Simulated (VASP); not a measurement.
# AlHBrF: screened Coulomb integrals of an active space by constrained RPA

AlHBrF, molecule in box, 4 atoms in the cell.

| Functional | Screened Coulomb integral, mean over all pairs of target states (eV) | Bare Coulomb integral, mean over all pairs (eV) | Screened exchange between different states, mean (eV) | Bare exchange between different states, mean (eV) |
|---|---|---|---|---|
| LDA | 6.42 | 8.25 | 0.06 | 0.09 |
| PBE | 6.42 | 8.23 | 0.06 | 0.08 |
| r2SCAN | 6.61 | 8.27 | 0.06 | 0.08 |
| PBE0 | 6.72 | 8.13 | 0.06 | 0.08 |
| HSE06 | 6.58 | 8.16 | 0.06 | 0.08 |

Limits: the molecule sits in a small periodic box, whose images bear on all the integrals, and no larger one was tried; row 4: another level lies only 0.11 eV from the targets, so small changes of the settings can swap it in; row 5: another level lies only 0.14 eV from the targets, so small changes of the settings can swap it in.

## Input of the first row

INCAR.step1:
```
ENCUT    = 490            # plane-wave cutoff, eV
PREC     = Accurate       # precision mode
ISMEAR   = -1             # smearing method
SIGMA    = 0.02           # smearing width, eV
LASPH    = True           # aspherical terms in the spheres
EDIFF    = 1E-7           # SCF threshold, eV
GGA      = CA             # functional
ALGO     = Normal         # electronic algorithm
NELM     = 150            # most SCF steps
LWAVE    = True           # write WAVECAR
LCHARG   = False          # write CHGCAR
```

INCAR.step2, as INCAR.step1 but for:
```
- ALGO = Normal
- NELM = 150
+ ALGO = Exact
+ NELM = 1
+ NBANDS = 129
+ LOPTICS = True
```

INCAR.step3:
```
ENCUT    = 490            # plane-wave cutoff, eV
PREC     = Accurate       # precision mode
ISMEAR   = -1             # smearing method
SIGMA    = 0.02           # smearing width, eV
LASPH    = True           # aspherical terms in the spheres
GGA      = CA             # functional
ALGO     = CRPA           # electronic algorithm
NBANDS   = 132            # bands
ENCUTGW  = 90             # cutoff of the response function
PRECFOCK = Fast         
LOCALIZED_BASIS= BLOCH        
LWAVE    = False          # write WAVECAR
LCHARG   = False          # write CHGCAR
NCRPA_BANDS= 9 10         
NTARGET_STATES= 9 10          
```

KPOINTS:
```
k-points
0
Gamma
  1 1 1
```

POSCAR:
```
AlHBrF
1.0
    7.3500000000      0.0000000000      0.0000000000
    0.0000000000      7.3100000000      0.0000000000
    0.0000000000      0.0000000000      7.3700000000
F Al Br H
1 1 1 1
Direct
    0.6595714300      0.3441313300      0.6606580800
    0.5715714300      0.4646922100      0.4946200800
    0.3404285700      0.3417236600      0.3393419200
    0.6502381100      0.6582763400      0.4504952500
```

Commands (each step's output is kept before the next begins):
```
cat potpaw_LDA.64/F_GW/POTCAR potpaw_LDA.64/Al_GW/POTCAR potpaw_LDA.64/Br_GW/POTCAR potpaw_LDA.64/H_GW/POTCAR > POTCAR
cp INCAR.step1 INCAR
mpirun -np 4 vasp_std > vasp.out
cp INCAR.step2 INCAR
mpirun -np 4 vasp_std > vasp.out
cp INCAR.step3 INCAR
mpirun -np 4 vasp_std > vasp.out
```

Changes of the last row against the first:
```
(all steps)
- GGA = CA
+ GGA = PE
+ LHFCALC = True
+ HFSCREEN = 0.2
- cat potpaw_LDA.64/F_GW/POTCAR potpaw_LDA.64/Al_GW/POTCAR potpaw_LDA.64/Br_GW/POTCAR potpaw_LDA.64/H_GW/POTCAR > POTCAR
+ cat potpaw_PBE.64/F_GW/POTCAR potpaw_PBE.64/Al_GW/POTCAR potpaw_PBE.64/Br_GW/POTCAR potpaw_PBE.64/H_GW/POTCAR > POTCAR
```

VASP 6.6.1 took 666 s on 4 cores (Intel Xeon Platinum 8488C (Sapphire Rapids)), a shared host.
